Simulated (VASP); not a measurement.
# YbAl3 in VASP: notebook

The runs below take YbAl3 through single point, with PBEsol.

Program: VASP 6.6.1. These are calculated values, not measurements. Logs are shortened: lines on timing, memory, paths and dates and some standing lists are left out, and cuts for length are marked.

## (1) The cell of the first run

The structure is cubic, space group Pm-3m (No. 221). The conventional cell has a = 4.122 Å, b = 4.122 Å, c = 4.122 Å, α = 90.00°, β = 90.00°, γ = 90.00°. Within 3.8 Å of Yb (site symmetry m-3m) lie 12 Al at 2.91 Å. Within 3.8 Å of Al (site symmetry 4/mmm) lie 4 Yb at 2.91 Å and 8 Al at 2.91 Å.

## (2) Single point, PBEsol (volume scaled by 0.960)

The input, INCAR:

```
PREC = Accurate ; ENCUT = 520
EDIFF = 1E-6 ; ISMEAR = 0
SIGMA = 0.05 ; LREAL = F
LASPH = T ; NELM = 100
ALGO = Normal ; ISIF = 2
LWAVE = F ; LCHARG = F
GGA = PS ; NBANDS = 24
```

The input, KPOINTS:

```
regular mesh
0
Gamma
  8 8 8
```

The input, POSCAR:

```
YbAl3
1.0
    4.1218136221      0.0000000000      0.0000000000
    0.0000000000      4.1218136221      0.0000000000
    0.0000000000      0.0000000000      4.1218136221
Yb Al
1 3
Direct
    0.0000000000      0.0000000000      0.0000000000
    0.0000000000      0.5000000000      0.5000000000
    0.5000000000      0.5000000000      0.0000000000
    0.5000000000      0.0000000000      0.5000000000
```

Potentials or basis: VASP PAW PBE potentials, release 64 (Yb, Al).

Command:

```console
$ cat potpaw_PBE.64/Yb/POTCAR potpaw_PBE.64/Al/POTCAR > POTCAR
$ mpirun -np 1 vasp_std > vasp.out
```

OUTCAR:

```text
PREC = Accurate
   ENCUT = 520
   EDIFF = 1E-6
   ISMEAR = 0
   LREAL = F
   LASPH = T
   NELM = 100
   ISIF = 2
   GGA = PS

 ion  position               nearest neighbor table
   1  0.000  0.000  0.000-   2 2.91   3 2.91   4 2.91   2 2.91   4 2.91   2 2.91   3 2.91   2 2.91
                             3 2.91   4 2.91   4 2.91   3 2.91
   2  0.000  0.500  0.500-   1 2.91   3 2.91   4 2.91   1 2.91   3 2.91   1 2.91   4 2.91   1 2.91
                             3 2.91   4 2.91   3 2.91   4 2.91
   3  0.500  0.500  0.000-   1 2.91   2 2.91   4 2.91   2 2.91   4 2.91   1 2.91   4 2.91   4 2.91
                             1 2.91   2 2.91   2 2.91   1 2.91
   4  0.500  0.000  0.500-   1 2.91   2 2.91   3 2.91   1 2.91   3 2.91   2 2.91   3 2.91   3 2.91
                             1 2.91   2 2.91   1 2.91   2 2.91

  LATTYP: Found a simple cubic cell.
 ALAT       =     4.1218136221

  Lattice vectors:

 A1 = (   4.1218136221,   0.0000000000,   0.0000000000)
 A2 = (   0.0000000000,   4.1218136221,   0.0000000000)
 A3 = (   0.0000000000,   0.0000000000,   4.1218136221)

Analysis of symmetry for initial positions (statically):
=====================================================================
 Subroutine PRICEL returns:
 Original cell was already a primitive cell.

 Routine SETGRP: Setting up the symmetry group for a
 simple cubic supercell.

 Subroutine GETGRP returns: Found 48 space group operations
 (whereof 48 operations were pure point group operations)
 out of a pool of 48 trial point group operations.

The static configuration has the point symmetry O_h .

Analysis of symmetry for dynamics (positions and initial velocities):
=====================================================================
 Subroutine PRICEL returns:
 Original cell was already a primitive cell.

 Routine SETGRP: Setting up the symmetry group for a
 simple cubic supercell.

 Subroutine GETGRP returns: Found 48 space group operations
 (whereof 48 operations were pure point group operations)
 out of a pool of 48 trial point group operations.

The dynamic configuration has the point symmetry O_h .

 Subroutine INISYM returns: Found 48 space group operations
 (whereof 48 operations are pure point group operations),
 and found     1 'primitive' translations

----------------------------------------------------------------------------------------

                                     Primitive cell
[... 89 lines left out ...]
   ISPIN  =      1    spin polarized calculation?
   LNONCOLLINEAR =      F non collinear calculations
   LSORBIT =      F    spin-orbit coupling
   LASPH  =      T    aspherical Exc in radial PAW
   ENCUT  =  520.0 eV  38.22 Ry    6.18 a.u.   7.66  7.66  7.66*2*pi/ulx,y,z
   NELM   =    100;   NELMIN=  2; NELMDL= -5     # of ELM steps
   EDIFF  = 0.1E-05   stopping-criterion for ELM
   LREAL  =      F    real-space projection
   EDIFFG = 0.1E-04   stopping-criterion for IOM
   NSW    =      0    number of steps for IOM
   IBRION =     -1    ionic relax: 0-MD 1-quasi-New 2-CG
   NFREE  =      0    steps in history (QN), initial steepest desc. (CG)
   ISIF   =      2    stress and relaxation
   ISYM   =      2    0-nonsym 1-usesym 2-fastsym
   POTIM  = 0.5000    time-step for ionic-motion
   TEBEG  =    0.0;   TEEND  =   0.0 temperature during run
   PSTRESS=    0.0 pullay stress
   NELECT =      33.0000    total number of electrons
   NUPDOWN=      -1.0000    fix difference up-down
   EMIN   =  10.00;   EMAX   =-10.00  energy-range for DOS
   EFERMI =   0.00;   METHOD = LEGACY
   ISMEAR =     0;   SIGMA  =   0.05  broadening in eV -4-tet -1-fermi 0-gaus
   EFERMI_NEDOS =   21; number of points for ismear=-14 and -15
   IALGO  =     38    algorithm
   IMIX   =      4    mixing-type and parameters
     AMIX     =   0.40;   BMIX     =  1.00
     AMIX_MAG =   1.60;   BMIX_MAG =  1.00
  volume/ion in A,a.u.               =      17.51       118.14
  Fermi-wavevector in a.u.,A,eV,Ry     =   1.273966  2.407446 22.082107  1.622989
  Thomas-Fermi vector in A             =   2.406760
   LORBIT       =      0    0 simple, 1 ext, 2 COOP (PROOUT), +10 PAW based schemes
   GGA     = PS    functional components
   LHFCALC =     F    Hartree Fock is set to
   AEXX    =    0.0000 exact exchange contribution
   IVDW    =     0    specifies the selected vdW correction
   LEPSILON=     F    determine dielectric tensor
   LRPA    =     F    only Hartree local field effects (RPA)
 non-spin polarized calculation
 Gauss-broadening in eV      SIGMA  =   0.05
  energy-cutoff  :      520.00
  volume of cell :       70.03
 maximum number of plane-waves:      1924
 NGX is ok and might be reduce to    32
   NGX = 15   NGY = 15   NGZ = 15

 number of electron      32.9999980 magnetization

 Free energy of the ion-electron system (eV)
  ---------------------------------------------------
  ext. energy  EPLUGINS =         0.00000000
  ---------------------------------------------------
  free energy    TOTEN  =       -17.68287172 eV

  energy without entropy =      -17.68079146  energy(sigma->0) =      -17.68183159

 E-fermi :   6.1459     XC(G=0): -10.8991

 val. band max:        6.1163600154   @ k =   0.5000   0.2500   0.1250
 cond. band min:       6.1620691248   @ k =   0.5000   0.5000   0.0000
 fundamental gap:      0.0457091094
 Fermi energy:         6.1458910824

 k-point     1 :       0.0000    0.0000    0.0000
  band No.  band energies     occupation
      1     -44.8272      2.00000
      2     -17.1402      2.00000
      3     -17.1402      2.00000
      4     -17.1402      2.00000
      5      -3.4588      2.00000
      6       3.7623      2.00000
[... 637 lines left out ...]
     23      12.0756      0.00000
     24      12.2710      0.00000

 [... further k-points ...]
[... 5 lines left out ...]
  --------------------------------------------------------------------------------------
  -------------------------------------------------------------------------------------
  Total        1.5761114      1.5761114      1.5761114      0.0000000      0.0000000      0.0000000
  in kB       36.0605578     36.0605578     36.0605578      0.0000000      0.0000000      0.0000000
  external PRESSURE =      36.0605578 kB  Pullay stress =       0.0000000 kB

 VOLUME and BASIS-vectors are now :
 -----------------------------------------------------------------------------
  energy-cutoff  :      520.00
  volume of cell :       70.03
      direct lattice vectors                 reciprocal lattice vectors
     4.121813622  0.000000000  0.000000000     0.242611649  0.000000000  0.000000000
     0.000000000  4.121813622  0.000000000     0.000000000  0.242611649  0.000000000
     0.000000000  0.000000000  4.121813622     0.000000000  0.000000000  0.242611649

 POSITION                                       TOTAL-FORCE (eV/Angst)
 -----------------------------------------------------------------------------------
      0.00000      0.00000      0.00000         0.000000      0.000000      0.000000
      0.00000      2.06091      2.06091         0.000000      0.000000      0.000000
      2.06091      2.06091      0.00000         0.000000      0.000000      0.000000
      2.06091      0.00000      2.06091         0.000000      0.000000      0.000000
 -----------------------------------------------------------------------------------
    total drift:                                0.000000      0.000000      0.000000

  FREE ENERGIE OF THE ION-ELECTRON SYSTEM (eV)
  ---------------------------------------------------
  free  energy   TOTEN  =       -17.6828717217 eV

  energy  without entropy=      -17.6807914599  energy(sigma->0) =      -17.68183159
```

OSZICAR:

```text
N       E                     dE             d eps       ncg     rms          rms(c)
DAV:   1     0.156412749474E+03    0.15641E+03   -0.11111E+04  2456   0.780E+03
DAV:   2     0.375773690455E+01   -0.15266E+03   -0.14300E+03  2416   0.697E+02
[... 13 lines left out ...]
DAV:  57    -0.176828852083E+02    0.53780E-03   -0.83542E-04  2760   0.149E+00    0.429E-01
DAV:  58    -0.176828963224E+02   -0.11114E-04   -0.22834E-04  2952   0.395E-01    0.236E-01
DAV:  59    -0.176828867781E+02    0.95443E-05   -0.13222E-04  2824   0.567E-01    0.199E-01
DAV:  60    -0.176828712480E+02    0.15530E-04   -0.43167E-05  2792   0.294E-01    0.732E-02
DAV:  61    -0.176828719120E+02   -0.66406E-06   -0.10734E-05  2360   0.379E-02    0.307E-02
DAV:  62    -0.176828717217E+02    0.19029E-06   -0.22610E-06  1560   0.442E-02
   1 F= -.17682872E+02 E0= -.17681832E+02  d E =-.208026E-02
```

Run time: 91 s. Hardware: 1 thread of Intel Xeon 6975P-C (Granite Rapids), shared host; peak memory 0.22 GiB.

What came out:

```
Free energy : -17.6829 eV
Pressure    : 3.6 GPa
```

Levels at points of the mesh, in eV from the Fermi level:
| k point | band 13 | band 14 | band 15 | band 16 | band 17 | band 18 | band 19 | band 20 |
| --- | --- | --- | --- | --- | --- | --- | --- | --- |
| (0.00, 0.00, 0.00) | -0.51 | -0.43 | -0.15 | -0.15 | -0.15 | 1.67 | 2.76 | 2.76 |
| (0.50, 0.00, 0.00) | -0.50 | -0.45 | -0.40 | -0.40 | 1.35 | 1.95 | 1.95 | 2.13 |
| (0.50, 0.50, 0.00) | -0.42 | -0.42 | -0.39 | 0.02 | 0.02 | 1.65 | 2.11 | 3.77 |
| (0.50, 0.50, 0.50) | -0.43 | -0.43 | -0.39 | -0.39 | -0.39 | -0.36 | 1.44 | 5.49 |

Caveat: the PAW data sets were made with another functional, which shifts forces and pressure a little; spin-orbit coupling is left out, which moves the levels of the heavy elements; without U or exact exchange the f levels are misplaced, which can shift volumes.

## (3) Single point, PBEsol (volume scaled by 0.980)

The input, INCAR:

```
SYSTEM = YbAl3
ALGO = Normal
EDIFF = 1E-6
ENCUT = 520
GGA = PS
ISIF = 2
ISMEAR = 0
LASPH = .TRUE.
LCHARG = .TRUE.
LELF = .TRUE.
LREAL = .FALSE.
LVHAR = .TRUE.
LWAVE = .FALSE.
NBANDS = 24
NELM = 100
PREC = Accurate
SIGMA = 0.05
```

The input, KPOINTS:

```
k-points
0
G
  8 8 8
  0 0 0
```

The input, POSCAR:

```
YbAl3
1.0
    4.1502408212      0.0000000000      0.0000000000
    0.0000000000      4.1502408212      0.0000000000
    0.0000000000      0.0000000000      4.1502408212
Yb Al
1 3
Direct
    0.0000000000      0.0000000000      0.0000000000
    0.0000000000      0.5000000000      0.5000000000
    0.5000000000      0.5000000000      0.0000000000
    0.5000000000      0.0000000000      0.5000000000
```

Potentials or basis: VASP PAW PBE potentials, release 64 (Yb, Al).

Command:

```console
$ cat potpaw_PBE.64/Yb/POTCAR potpaw_PBE.64/Al/POTCAR > POTCAR
$ mpirun -np 1 vasp_std > vasp.out
```

OUTCAR:

```text
SYSTEM = YbAl3
   EDIFF = 1E-6
   ENCUT = 520
   GGA = PS
   ISIF = 2
   ISMEAR = 0
   LASPH = .TRUE.
   LREAL = .FALSE.
   NELM = 100
   PREC = Accurate

 ion  position               nearest neighbor table
   1  0.000  0.000  0.000-   2 2.93   3 2.93   4 2.93   2 2.93   4 2.93   2 2.93   3 2.93   2 2.93
                             3 2.93   4 2.93   4 2.93   3 2.93
   2  0.000  0.500  0.500-   1 2.93   3 2.93   4 2.93   1 2.93   3 2.93   1 2.93   4 2.93   1 2.93
                             3 2.93   4 2.93   3 2.93   4 2.93
   3  0.500  0.500  0.000-   1 2.93   2 2.93   4 2.93   2 2.93   4 2.93   1 2.93   4 2.93   4 2.93
                             1 2.93   2 2.93   2 2.93   1 2.93
   4  0.500  0.000  0.500-   1 2.93   2 2.93   3 2.93   1 2.93   3 2.93   2 2.93   3 2.93   3 2.93
                             1 2.93   2 2.93   1 2.93   2 2.93

  LATTYP: Found a simple cubic cell.
 ALAT       =     4.1502408212

  Lattice vectors:

 A1 = (   4.1502408212,   0.0000000000,   0.0000000000)
 A2 = (   0.0000000000,   4.1502408212,   0.0000000000)
 A3 = (   0.0000000000,   0.0000000000,   4.1502408212)

Analysis of symmetry for initial positions (statically):
=====================================================================
 Subroutine PRICEL returns:
 Original cell was already a primitive cell.

 Routine SETGRP: Setting up the symmetry group for a
 simple cubic supercell.

 Subroutine GETGRP returns: Found 48 space group operations
 (whereof 48 operations were pure point group operations)
 out of a pool of 48 trial point group operations.

The static configuration has the point symmetry O_h .

Analysis of symmetry for dynamics (positions and initial velocities):
=====================================================================
 Subroutine PRICEL returns:
 Original cell was already a primitive cell.

 Routine SETGRP: Setting up the symmetry group for a
 simple cubic supercell.

 Subroutine GETGRP returns: Found 48 space group operations
[... 120 lines left out ...]
   EMIN   =  10.00;   EMAX   =-10.00  energy-range for DOS
   EFERMI =   0.00;   METHOD = LEGACY
   ISMEAR =     0;   SIGMA  =   0.05  broadening in eV -4-tet -1-fermi 0-gaus
   EFERMI_NEDOS =   21; number of points for ismear=-14 and -15
   IALGO  =     38    algorithm
   IMIX   =      4    mixing-type and parameters
     AMIX     =   0.40;   BMIX     =  1.00
     AMIX_MAG =   1.60;   BMIX_MAG =  1.00
  volume/ion in A,a.u.               =      17.87       120.60
  Fermi-wavevector in a.u.,A,eV,Ry     =   1.265240  2.390957 21.780638  1.600832
  Thomas-Fermi vector in A             =   2.398503
   LORBIT       =      0    0 simple, 1 ext, 2 COOP (PROOUT), +10 PAW based schemes
   GGA     = PS    functional components
   LHFCALC =     F    Hartree Fock is set to
   AEXX    =    0.0000 exact exchange contribution
   IVDW    =     0    specifies the selected vdW correction
   LEPSILON=     F    determine dielectric tensor
   LRPA    =     F    only Hartree local field effects (RPA)
 non-spin polarized calculation
 Gauss-broadening in eV      SIGMA  =   0.05
  energy-cutoff  :      520.00
  volume of cell :       71.49
 maximum number of plane-waves:      1956
 NGX is ok and might be reduce to    32
   NGX = 15   NGY = 15   NGZ = 15

 number of electron      32.9999973 magnetization

 Free energy of the ion-electron system (eV)
  ---------------------------------------------------
  ext. energy  EPLUGINS =         0.00000000
  ---------------------------------------------------
  free energy    TOTEN  =       -17.70695344 eV

  energy without entropy =      -17.70486944  energy(sigma->0) =      -17.70591144

 E-fermi :   5.9830     XC(G=0): -10.8107

 val. band max:        5.9507664045   @ k =   0.5000   0.2500   0.1250
 cond. band min:       6.0177975173   @ k =   0.5000   0.5000   0.0000
 fundamental gap:      0.0670311128
 Fermi energy:         5.9829634499

 k-point     1 :       0.0000    0.0000    0.0000
  band No.  band energies     occupation
      1     -45.0108      2.00000
      2     -17.3190      2.00000
      3     -17.3190      2.00000
      4     -17.3190      2.00000
      5      -3.5213      2.00000
      6       3.6230      2.00000
[... 637 lines left out ...]
     23      11.8012      0.00000
     24      12.0114      0.00000

 [... further k-points ...]
[... 5 lines left out ...]
  --------------------------------------------------------------------------------------
  -------------------------------------------------------------------------------------
  Total        0.8499134      0.8499134      0.8499134      0.0000000     -0.0000000      0.0000000
  in kB       19.0487000     19.0487000     19.0487000      0.0000000     -0.0000000      0.0000000
  external PRESSURE =      19.0487000 kB  Pullay stress =       0.0000000 kB

 VOLUME and BASIS-vectors are now :
 -----------------------------------------------------------------------------
  energy-cutoff  :      520.00
  volume of cell :       71.49
      direct lattice vectors                 reciprocal lattice vectors
     4.150240821  0.000000000  0.000000000     0.240949873  0.000000000  0.000000000
     0.000000000  4.150240821  0.000000000     0.000000000  0.240949873  0.000000000
     0.000000000  0.000000000  4.150240821     0.000000000  0.000000000  0.240949873

 POSITION                                       TOTAL-FORCE (eV/Angst)
 -----------------------------------------------------------------------------------
      0.00000      0.00000      0.00000         0.000000      0.000000      0.000000
      0.00000      2.07512      2.07512         0.000000      0.000000      0.000000
      2.07512      2.07512      0.00000         0.000000      0.000000      0.000000
      2.07512      0.00000      2.07512         0.000000      0.000000      0.000000
 -----------------------------------------------------------------------------------
    total drift:                               -0.000000      0.000000      0.000000

  FREE ENERGIE OF THE ION-ELECTRON SYSTEM (eV)
  ---------------------------------------------------
  free  energy   TOTEN  =       -17.7069534446 eV

  energy  without entropy=      -17.7048694361  energy(sigma->0) =      -17.70591144
```

OSZICAR:

```text
N       E                     dE             d eps       ncg     rms          rms(c)
DAV:   1     0.160909976030E+03    0.16091E+03   -0.11273E+04  2480   0.777E+03
DAV:   2     0.497972805615E+01   -0.15593E+03   -0.14507E+03  2384   0.723E+02
DAV:   3    -0.151930625497E+02   -0.20173E+02   -0.19530E+02  2584   0.121E+02
DAV:   4    -0.180306079424E+02   -0.28375E+01   -0.27779E+01  3200   0.340E+01
[... 15 lines left out ...]
DAV:  20    -0.177069484378E+02   -0.36717E-04   -0.64208E-04  3280   0.457E-01    0.211E-01
DAV:  21    -0.177069597347E+02   -0.11297E-04   -0.18070E-04  2792   0.652E-02    0.133E-01
DAV:  22    -0.177069571455E+02    0.25893E-05   -0.15228E-05  2800   0.549E-02    0.375E-02
DAV:  23    -0.177069537900E+02    0.33554E-05   -0.26153E-06  1712   0.919E-02    0.173E-02
DAV:  24    -0.177069534446E+02    0.34541E-06   -0.30314E-07  1240   0.290E-02
   1 F= -.17706953E+02 E0= -.17705911E+02  d E =-.208401E-02
```

stdout:

```text
POSCAR found type information on POSCAR YbAl
 POSCAR found :  2 types and       4 ions
 scaLAPACK will be used
 -----------------------------------------------------------------------------
|                                                                             |
|                                                                             |
|     You enforced a specific xc type in the INCAR file but a different       |
|     I HOPE YOU KNOW WHAT YOU ARE DOING!                                     |
|                                                                             |
 -----------------------------------------------------------------------------

 LDA part: xc-table for (Slater+PW92), standard interpolation
 POSCAR, INCAR and KPOINTS ok, starting setup
 FFT: planning ... GRIDC
 FFT: planning ... GRID_SOFT
 FFT: planning ... GRID
 WAVECAR not read
 entering main loop
```

Run time: 36 s. Hardware: 1 thread of Intel Xeon 6975P-C (Granite Rapids), shared host; peak memory 0.22 GiB.

Results:

```
Free energy : -17.7070 eV
Pressure    : 1.9 GPa
```

Levels at points of the mesh, in eV from the Fermi level:
```tsv
k point	band 14	band 15	band 16	band 17	band 18	band 19
(0.00, 0.00, 0.00)	-0.42	-0.16	-0.16	-0.16	1.67	2.77
(0.50, 0.00, 0.00)	-0.44	-0.39	-0.39	1.24	1.90	1.90
(0.50, 0.50, 0.00)	-0.41	-0.38	0.03	0.03	1.64	2.07
(0.50, 0.50, 0.50)	-0.42	-0.38	-0.38	-0.38	-0.35	1.39
```

Caveat: the PAW data sets were made with another functional, which shifts forces and pressure a little; spin-orbit coupling is left out, which moves the levels of the heavy elements; without U or exact exchange the f levels are misplaced, which can shift volumes.

(Continued in part 2 of 2.)
